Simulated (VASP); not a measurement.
Level of theory: PBE GGA with D3 dispersion (Becke-Johnson damping), VASP's PBE PAW potentials (set 64) (plane waves; VASP 6.6.1).

VASP ran on this input.

**INCAR**
```
SYSTEM = TiSe2
PREC = Accurate
ENCUT = 520
EDIFF = 1E-7
NELM = 100
ALGO = Normal
LREAL = .FALSE.
LASPH = .TRUE.
ISMEAR = 0
SIGMA = 0.05
GGA = PE
IVDW = 12
LMAXMIX = 4
LWAVE = .FALSE.
LCHARG = .FALSE.
LORBIT = 11
ICHARG = 11
```

File POSCAR:
```
TiSe2
1
    1.7434735602    -3.0197848552    -0.0000000000
    1.7434735602     3.0197848552     0.0000000000
    0.0000000000     0.0000000000     5.8655489194
Ti Se
1 2
Direct
  0.0000000000   0.0000000000   0.0000000000
  0.3333330000   0.6666670000   0.2643232488
  0.6666670000   0.3333330000   0.7356767512
```

**KPOINTS**
```
k-points along high-symmetry lines
10
Line-mode
Reciprocal
  0.000000   0.000000   0.000000 ! GAMMA
  0.500000  -0.000000   0.000000 ! M

  0.500000  -0.000000   0.000000 ! M
  0.333333   0.333333   0.000000 ! K

  0.333333   0.333333   0.000000 ! K
  0.000000   0.000000   0.000000 ! GAMMA

  0.000000   0.000000   0.000000 ! GAMMA
  0.000000   0.000000   0.500000 ! A

  0.000000   0.000000   0.500000 ! A
  0.500000  -0.000000   0.500000 ! L

  0.500000  -0.000000   0.500000 ! L
  0.333333   0.333333   0.500000 ! H

  0.333333   0.333333   0.500000 ! H
  0.000000   0.000000   0.500000 ! A

  0.500000  -0.000000   0.500000 ! L
  0.500000  -0.000000   0.000000 ! M

  0.333333   0.333333   0.500000 ! H
  0.333333   0.333333   0.000000 ! K
```

POTCAR, in this order: Ti_sv Se (PBE.64 set). Program: vasp_std. Read from the step before: CHGCAR.

Output of the run:

**OSZICAR**
```
       N       E                     dE             d eps       ncg     rms          rms(c)
DAV:   1     0.198652165993E+03    0.19865E+03   -0.12009E+04  2880   0.150E+03
DAV:   2    -0.769939789575E+00   -0.19942E+03   -0.19754E+03  3392   0.377E+02
DAV:   3    -0.167757644755E+02   -0.16006E+02   -0.15550E+02  4504   0.981E+01
DAV:   4    -0.172424596686E+02   -0.46670E+00   -0.46490E+00  3432   0.165E+01
DAV:   5    -0.172632696217E+02   -0.20810E-01   -0.20788E-01  4400   0.280E+00
DAV:   6    -0.172634861731E+02   -0.21655E-03   -0.21655E-03  3376   0.267E-01
DAV:   7    -0.172634919735E+02   -0.58004E-05   -0.58004E-05  4504   0.350E-02
DAV:   8    -0.172634920280E+02   -0.54514E-07   -0.54739E-07  3376   0.330E-03
   1 F= -.18610596E+02 E0= -.18608481E+02  d E =-.423038E-02
```

**OUTCAR**
```
 val. band max:        5.6455399961   @ k =   0.0000   0.0000   0.4444

 cond. band min:       5.6701317161   @ k =   0.0000   0.0000   0.3889



 k-point     1 :       0.0000    0.0000    0.0000
  band No.  band energies     occupation
      1     -52.1986      2.00000
      2     -28.4332      2.00000
      3     -28.4152      2.00000
      4     -28.4151      2.00000
      5      -8.8408      2.00000
      6      -7.2357      2.00000
      7      -0.3038      2.00000
      8       3.0873      2.00000
      9       3.0873      2.00000
     10       5.7173      0.08348
     11       5.8439      0.00000
     12       5.8439      0.00000
     13       5.9246      0.00000
     14       5.9490      0.00000
     15       5.9490      0.00000
     16       8.6440      0.00000

 k-point     2 :       0.0556    0.0000    0.0000
  band No.  band energies     occupation
      1     -52.1983      2.00000
      2     -28.4325      2.00000
      3     -28.4183      2.00000
      4     -28.4159      2.00000
      5      -8.8051      2.00000
      6      -7.2233      2.00000
      7      -0.2568      2.00000
      8       3.0011      2.00000
      9       3.0967      2.00000
     10       5.3605      2.00000
     11       5.5251      1.99979
     12       5.6929      0.29900
     13       5.8871      0.00000
     14       6.2170      0.00000
     15       6.2338      0.00000
     16       8.5456      0.00000

 k-point     3 :       0.1111    0.0000    0.0000
  band No.  band energies     occupation
      1     -52.1975      2.00000
      2     -28.4306      2.00000
      3     -28.4272      2.00000
      4     -28.4179      2.00000
      5      -8.6997      2.00000
      6      -7.1875      2.00000
      7      -0.1175      2.00000
      8       2.7727      2.00000
      9       3.1221      2.00000
     10       4.5979      2.00000
     11       5.1576      2.00000
     12       5.5621      1.99216
     13       5.8396      0.00000
     14       6.3919      0.00000
...
```

The density is held fixed in this step, so its total energy and stress have no physical meaning.

The compound is TiSe2 in the 1T layered structure. It was relaxed first, which changed the volume by -5 %.
